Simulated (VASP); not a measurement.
Input:

```
CdTe
1.0
    0.00000     3.20287     3.20287
    3.20287     0.00000     3.20287
    3.20287     3.20287     0.00000
Cd Te
1 1
Direct
  0.00000   0.00000   0.00000
  0.25000   0.25000   0.25000
```

Level of theory: LDA (Ceperley-Alder, Perdew-Zunger), VASP's LDA PAW potentials (set 64) (plane waves; VASP). Settings: 480 eV cut-off, 8×8×8 Γ-centred mesh, Gaussian smearing of 0.050 eV, potentials Cd Te.

Unless said otherwise, spin-orbit coupling is left out, though it shifts the bands of the heavy elements here.

Each row applies one change to this cell, which was relaxed at other settings and keeps the small stress of the first row; at a fixed cut-off the stress holds a Pulay part, so it need not integrate to ΔE exactly. Stress is in GPa, positive when the cell is compressed; gaps are those on the k-mesh, and 0.00 means metallic.

```json
[
 {"change": "none", "ΔE (meV/atom)": "0.0", "σxx": "0.31", "σyy": "0.31", "σzz": "0.31", "largest shear component, with its sign (GPa)": "0.00", "gap (eV)": "0.66"},
 {"change": "biaxial strain of +0.5 % in the xy plane", "ΔE (meV/atom)": "-0.2", "σxx": "-0.19", "σyy": "-0.19", "σzz": "-0.09", "largest shear component, with its sign (GPa)": "0.00", "gap (eV)": "0.62"},
 {"change": "biaxial strain of -0.5 % in the xy plane", "ΔE (meV/atom)": "1.2", "σxx": "0.83", "σyy": "0.83", "σzz": "0.74", "largest shear component, with its sign (GPa)": "0.00", "gap (eV)": "0.68"},
 {"change": "biaxial strain of +1.0 % in the xy plane", "ΔE (meV/atom)": "0.6", "σxx": "-0.66", "σyy": "-0.66", "σzz": "-0.47", "largest shear component, with its sign (GPa)": "0.00", "gap (eV)": "0.58"},
 {"change": "biaxial strain of -1.0 % in the xy plane", "ΔE (meV/atom)": "3.5", "σxx": "1.38", "σyy": "1.38", "σzz": "1.20", "largest shear component, with its sign (GPa)": "0.00", "gap (eV)": "0.71"},
 {"change": "biaxial strain of +1.5 % in the xy plane", "ΔE (meV/atom)": "?", "σxx": "?", "σyy": "?", "σzz": "?", "largest shear component, with its sign (GPa)": "?", "gap (eV)": "?"},
 {"change": "biaxial strain of -1.5 % in the xy plane", "ΔE (meV/atom)": "7.0", "σxx": "1.94", "σyy": "1.94", "σzz": "1.68", "largest shear component, with its sign (GPa)": "0.00", "gap (eV)": "0.73"},
 {"change": "biaxial strain of +2.0 % in the xy plane", "ΔE (meV/atom)": "5.1", "σxx": "-1.54", "σyy": "-1.54", "σzz": "-1.17", "largest shear component, with its sign (GPa)": "0.00", "gap (eV)": "0.49"},
 {"change": "biaxial strain of -2.0 % in the xy plane", "ΔE (meV/atom)": "?", "σxx": "?", "σyy": "?", "σzz": "?", "largest shear component, with its sign (GPa)": "?", "gap (eV)": "?"},
 {"change": "biaxial strain of +2.5 % in the xy plane", "ΔE (meV/atom)": "8.7", "σxx": "-1.95", "σyy": "-1.95", "σzz": "-1.48", "largest shear component, with its sign (GPa)": "0.00", "gap (eV)": "0.46"},
 {"change": "biaxial strain of -2.5 % in the xy plane", "ΔE (meV/atom)": "17.3", "σxx": "3.16", "σyy": "3.16", "σzz": "2.74", "largest shear component, with its sign (GPa)": "0.00", "gap (eV)": "0.78"},
 {"change": "biaxial strain of +3.0 % in the xy plane", "ΔE (meV/atom)": "13.1", "σxx": "-2.34", "σyy": "-2.34", "σzz": "-1.78", "largest shear component, with its sign (GPa)": "0.00", "gap (eV)": "0.42"},
 {"change": "biaxial strain of -3.0 % in the xy plane", "ΔE (meV/atom)": "24.3", "σxx": "3.82", "σyy": "3.82", "σzz": "3.31", "largest shear component, with its sign (GPa)": "0.00", "gap (eV)": "0.81"}
]
```

Q: Some entries are withheld; supply them.

A: 
- biaxial strain of +1.5 % in the xy plane, ΔE (meV/atom): 2.4
- biaxial strain of +1.5 % in the xy plane, σxx: -1.11
- biaxial strain of +1.5 % in the xy plane, σyy: -1.11
- biaxial strain of +1.5 % in the xy plane, σzz: -0.83
- biaxial strain of +1.5 % in the xy plane, largest shear component, with its sign (GPa): 0.00
- biaxial strain of +1.5 % in the xy plane, gap (eV): 0.54
- biaxial strain of -2.0 % in the xy plane, ΔE (meV/atom): 11.5
- biaxial strain of -2.0 % in the xy plane, σxx: 2.54
- biaxial strain of -2.0 % in the xy plane, σyy: 2.54
- biaxial strain of -2.0 % in the xy plane, σzz: 2.19
- biaxial strain of -2.0 % in the xy plane, largest shear component, with its sign (GPa): 0.00
- biaxial strain of -2.0 % in the xy plane, gap (eV): 0.76

Failed runs are left out, and for metals the shear rows, which the mesh's noise covers.

The compound is CdTe in the zinc blende structure.
